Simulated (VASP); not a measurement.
Data:

```
Mg2Sn
1.0
    0.00000     3.35974     3.35974
    3.35974     0.00000     3.35974
    3.35974     3.35974     0.00000
Mg Sn
2 1
Direct
  0.25000   0.25000   0.25000
  0.75000   0.75000   0.75000
  0.00000   0.00000   0.00000
```

Method: revPBE GGA, VASP's PBE PAW potentials (set 64) (plane waves; VASP). Settings: 520 eV cut-off, 8×8×8 Γ-centred mesh, first-order Methfessel-Paxton smearing of 0.10 eV, potentials Mg Sn_d.

Problem. Give the stress tensor in GPa (positive for a compressed cell).

Solution. 
```
2.76  0.00  0.00
0.00  2.76  0.00
0.00  0.00  2.76
```
The pressure is its mean diagonal, 2.76 GPa.

The compound is Mg2Sn in the antifluorite structure. This cell is one point of a volume scan, at 0.94 of the reference volume.
